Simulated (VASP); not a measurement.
# NiTe2 (P6/mmm) in VASP: relaxation of cell and atoms with PBE

Aim: the relaxation of cell and atoms of NiTe2 with PBE.

Program: VASP 6.6.1. These are calculated values, not measurements. Logs are shortened: lines on timing, memory, paths and dates and some standing lists are left out, and cuts for length are marked.

### 1 The cell of the first run

Symmetry: P6/mmm, No. 191, hexagonal system. Conventional cell: a = 5.191 Å, b = 5.191 Å, c = 3.077 Å, α = 90.00°, β = 90.00°, γ = 120.00°. Around Ni (site symmetry 6/mmm) lie 2 Ni at 3.08 Å and 12 Te at 3.37 Å. Around Te (site symmetry -6m2) lie 5 Te at 3.00 to 3.08 Å and 6 Ni at 3.37 Å.

The cell was built by a generator and needn't be a form met in nature.

### 2 Relaxation of cell and atoms, PBE (species swapped into the MnB2 type (P6/mmm, No. 191))

Input file INCAR:

```
ALGO = Fast
EDIFF = 1E-6
EDIFFG = -0.04
ENCUT = 600
GGA = PE
IBRION = 2
ISIF = 3
ISMEAR = 0
LASPH = T
LCHARG = F
LREAL = F
LWAVE = F
NELM = 100
NSW = 90
PREC = Accurate
SIGMA = 0.1
```

Input file KPOINTS:

```
k-points
0
Gamma
  6 6 6
```

Input file POSCAR:

```
NiTe2
1.0
    5.1905126469      0.0000000000      0.0000000000
   -2.5952563234      4.4951158109      0.0000000000
    0.0000000000      0.0000000000      3.0765859875
Ni Te
1 2
Direct
    0.0000000000      0.0000000000      0.0000000000
    0.3333333333      0.6666666667      0.5000000000
    0.6666666667      0.3333333333      0.5000000000
```

Potentials or basis: VASP PAW PBE potentials, release 64 (Ni, Te).

Run with:

```sh
cat potpaw_PBE.64/Ni/POTCAR potpaw_PBE.64/Te/POTCAR > POTCAR
mpirun -np 1 vasp_std > vasp.out
```

OUTCAR:

```text
EDIFF = 1E-6
   EDIFFG = -0.04
   ENCUT = 600
   GGA = PE
   IBRION = 2
   ISIF = 3
   ISMEAR = 0
   LASPH = T
   LREAL = F
   NELM = 100
   NSW = 90
   PREC = Accurate

 ion  position               nearest neighbor table
   1  0.000  0.000  0.000-   2 3.37   3 3.37   2 3.37   3 3.37   2 3.37   2 3.37   3 3.37   3 3.37
                             3 3.37   3 3.37   2 3.37   2 3.37
   2  0.333  0.667  0.500-   3 3.00   3 3.00   3 3.00   1 3.37   1 3.37   1 3.37   1 3.37   1 3.37
                             1 3.37
   3  0.667  0.333  0.500-   2 3.00   2 3.00   2 3.00   1 3.37   1 3.37   1 3.37   1 3.37   1 3.37
                             1 3.37

  LATTYP: Found a hexagonal cell.
 ALAT       =     5.1905126469
 C/A-ratio  =     0.5927325867

  Lattice vectors:

 A1 = (   5.1905126469,   0.0000000000,   0.0000000000)
 A2 = (  -2.5952563234,   4.4951158109,   0.0000000000)
 A3 = (   0.0000000000,   0.0000000000,   3.0765859875)

Analysis of symmetry for initial positions (statically):
=====================================================================
 Subroutine PRICEL returns:
 Original cell was already a primitive cell.

 Routine SETGRP: Setting up the symmetry group for a
 hexagonal supercell.

 Subroutine GETGRP returns: Found 24 space group operations
 (whereof 24 operations were pure point group operations)
 out of a pool of 24 trial point group operations.

The static configuration has the point symmetry D_6h.

Analysis of symmetry for dynamics (positions and initial velocities):
=====================================================================
 Subroutine PRICEL returns:
 Original cell was already a primitive cell.

 Routine SETGRP: Setting up the symmetry group for a
 hexagonal supercell.

 Subroutine GETGRP returns: Found 24 space group operations
 (whereof 24 operations were pure point group operations)
 out of a pool of 24 trial point group operations.

The dynamic configuration has the point symmetry D_6h.

 Subroutine INISYM returns: Found 24 space group operations
 (whereof 24 operations are pure point group operations),
 and found     1 'primitive' translations

----------------------------------------------------------------------------------------

                                     Primitive cell

  volume of cell :      71.7828

  direct lattice vectors                    reciprocal lattice vectors
     5.190512647  0.000000000  0.000000000     0.192659197  0.111231839  0.000000000
    -2.595256323  4.495115811  0.000000000     0.000000000  0.222463679  0.000000000
     0.000000000  0.000000000  3.076585988     0.000000000  0.000000000  0.325035609

  length of vectors
     5.190512647  5.190512647  3.076585988     0.222463679  0.222463679  0.325035609

[... 158 lines left out ...]
     -0.00000      2.99674      1.53829        -0.000000     -0.000000      0.000000
      2.59526      1.49837      1.53829         0.000000      0.000000      0.000000
 -----------------------------------------------------------------------------------
    total drift:                               -0.000000      0.000000     -0.000000

  FREE ENERGIE OF THE ION-ELECTRON SYSTEM (eV)
  ---------------------------------------------------
  free  energy   TOTEN  =        -9.4292947207 eV

  energy  without entropy=       -9.4084941624  energy(sigma->0) =       -9.41889444

--------------------------------------- Ionic step        2  -------------------------------------------

 number of electron      22.0000003 magnetization

 Free energy of the ion-electron system (eV)
  ---------------------------------------------------
  ext. energy  EPLUGINS =         0.00000000
  ---------------------------------------------------
  free energy    TOTEN  =        -9.42964934 eV

  energy without entropy =       -9.40869072  energy(sigma->0) =       -9.41917003

 E-fermi :   7.8672     XC(G=0): -10.3462

 val. band max:        7.8596498472   @ k =   0.1667   0.1667   0.5000
 cond. band min:       7.8923788554   @ k =   0.3333   0.0000   0.3333
 fundamental gap:      0.0327290082
 Fermi energy:         7.8672226752

 k-point     1 :       0.0000    0.0000    0.0000
  band No.  band energies     occupation
      1      -6.6101      2.00000
      2      -2.7614      2.00000
      3       2.4041      2.00000
      4       2.4041      2.00000
      5       5.5946      2.00000
      6       5.5946      2.00000
      7       6.1624      2.00000
      8       7.4669      2.00000
      9       7.4669      2.00000
     10       7.5296      2.00000
     11       7.5296      2.00000
     12       7.7038      1.97914
     13       9.3020      0.00000
     14      12.3272      0.00000
[... 401 lines left out ...]
      2      -1.7398      2.00000
      3       1.3885      2.00000
      4       3.1348      2.00000
      5       3.6549      2.00000
      6       4.9561      2.00000
      7       7.1246      2.00000
      8       7.1476      2.00000
      9       7.2357      2.00000
     10       7.2408      2.00000
     11       7.4612      2.00000
     12       8.3895      0.00000
     13       9.3808      0.00000
     14       9.9789      0.00000
     15      10.0247      0.00000

 [... further k-points ...]

------------------------ aborting loop because EDIFF is reached ----------------------------------------

  FORCE on cell =-STRESS in cart. coord.  units (eV):
  Direction    XX          YY          ZZ          XY          YZ          ZX
  --------------------------------------------------------------------------------------
  -------------------------------------------------------------------------------------
  Total        0.0307489      0.0307489     -0.0047444      0.0000000      0.0000000      0.0000000
  in kB        0.6876807      0.6876807     -0.1061047      0.0000000      0.0000000      0.0000000
  external PRESSURE =       0.4230856 kB  Pullay stress =       0.0000000 kB

 VOLUME and BASIS-vectors are now :
 -----------------------------------------------------------------------------
  energy-cutoff  :      600.00
  volume of cell :       71.64
      direct lattice vectors                 reciprocal lattice vectors
     5.193671938  0.000000000  0.000000000     0.192542003  0.111164177  0.000000000
    -2.596835969  4.497851837 -0.000000000    -0.000000000  0.222328355  0.000000000
     0.000000000 -0.000000000  3.066713881    -0.000000000  0.000000000  0.326081936

 POSITION                                       TOTAL-FORCE (eV/Angst)
 -----------------------------------------------------------------------------------
      0.00000      0.00000      0.00000        -0.000000     -0.000000      0.000000
     -0.00000      2.99857      1.53336         0.000000      0.000000     -0.000000
      2.59684      1.49928      1.53336        -0.000000     -0.000000      0.000000
 -----------------------------------------------------------------------------------
    total drift:                               -0.000000      0.000000     -0.000000

  FREE ENERGIE OF THE ION-ELECTRON SYSTEM (eV)
  ---------------------------------------------------
  free  energy   TOTEN  =        -9.4296493388 eV

  energy  without entropy=       -9.4086907205  energy(sigma->0) =       -9.41917003

 reached required accuracy - stopping structural energy minimisation
```

OSZICAR:

```text
N       E                     dE             d eps       ncg     rms          rms(c)
DAV:   1     0.115032145289E+03    0.11503E+03   -0.98146E+03   840   0.149E+03
DAV:   2    -0.192976618127E+01   -0.11696E+03   -0.11362E+03   925   0.263E+02
DAV:   3    -0.935641944898E+01   -0.74267E+01   -0.72409E+01  1134   0.699E+01
DAV:   4    -0.955086733799E+01   -0.19445E+00   -0.19392E+00   974   0.109E+01
[... 18 lines left out ...]
RMM:   4    -0.942964290298E+01    0.13421E-03   -0.13763E-03   840   0.248E-01    0.320E-02
RMM:   5    -0.942965196289E+01   -0.90599E-05   -0.18141E-04   880   0.115E-01    0.398E-02
RMM:   6    -0.942964853080E+01    0.34321E-05   -0.35561E-05   838   0.613E-02    0.158E-02
RMM:   7    -0.942964928415E+01   -0.75335E-06   -0.15156E-05   745   0.390E-02    0.799E-03
RMM:   8    -0.942964933878E+01   -0.54629E-07   -0.50680E-06   643   0.199E-02
   2 F= -.94296493E+01 E0= -.94191700E+01  d E =-.354618E-03
```

Wall time 68 s (1 thread of Intel Xeon Platinum 8488C (Sapphire Rapids), shared host); peak memory 0.24 GiB.

What came out:

| Quantity | Value |
| --- | --- |
| Free energy | -9.4296 eV |
| Relaxed volume | 23.88 Å³/atom |
| Relaxed cell | a = 5.194 Å, b = 5.194 Å, c = 3.067 Å, α = 90.00°, β = 90.00°, γ = 120.00° |
| Space group after relaxing (to 0.05 Å) | P6/mmm (No. 191) |
| Energy gained by relaxing | 0.1 meV/atom |
| Ionic steps | 2 |
| Pressure after relaxing | 0.0 GPa |
| Band gap on the k mesh | none (metal or under the smearing width) |

Stress tensor (GPa, compression positive):
```
 0.07  0.00  0.00
 0.00  0.07  0.00
 0.00  0.00 -0.01
```

The path:
| step | energy change (eV) | largest force (eV/Å) | pressure (GPa) | volume (Å³) |
| --- | --- | --- | --- | --- |
| 1 | 0.0000 | 0.0000 | -0.09 | 71.78 |
| 2 | -0.0004 | 0.0000 | 0.04 | 71.64 |

Final structure:
```yaml
crystal:
  lattice:
    - [5.19367, 0.00000, 0.00000]
    - [-2.59684, 4.49785, 0.00000]
    - [0.00000, 0.00000, 3.06671]
  atoms:
    - { symbol: Ni, position: [0.00000, 0.00000, 0.00000] }
    - { symbol: Te, position: [0.33333, 0.66667, 0.50000] }
    - { symbol: Te, position: [0.66667, 0.33333, 0.50000] }
```

Levels at points of the mesh, in eV from the Fermi level:
```tsv
k point	band 9	band 10	band 11	band 12	band 13	band 14
(0.00, 0.00, 0.00)	-0.40	-0.34	-0.34	-0.16	1.43	4.46
(0.50, 0.00, 0.00)	-0.49	-0.40	1.34	1.43	2.44	3.19
(0.00, 0.00, 0.50)	-0.84	-0.84	-0.16	1.44	1.44	2.78
(0.50, 0.00, 0.50)	-0.67	-0.54	-0.35	1.35	1.57	1.90
```

The run has no spin-orbit coupling, so splittings on Te are missing. Spin polarisation is off, so any magnetic state and its effect on volume and gap are missing.
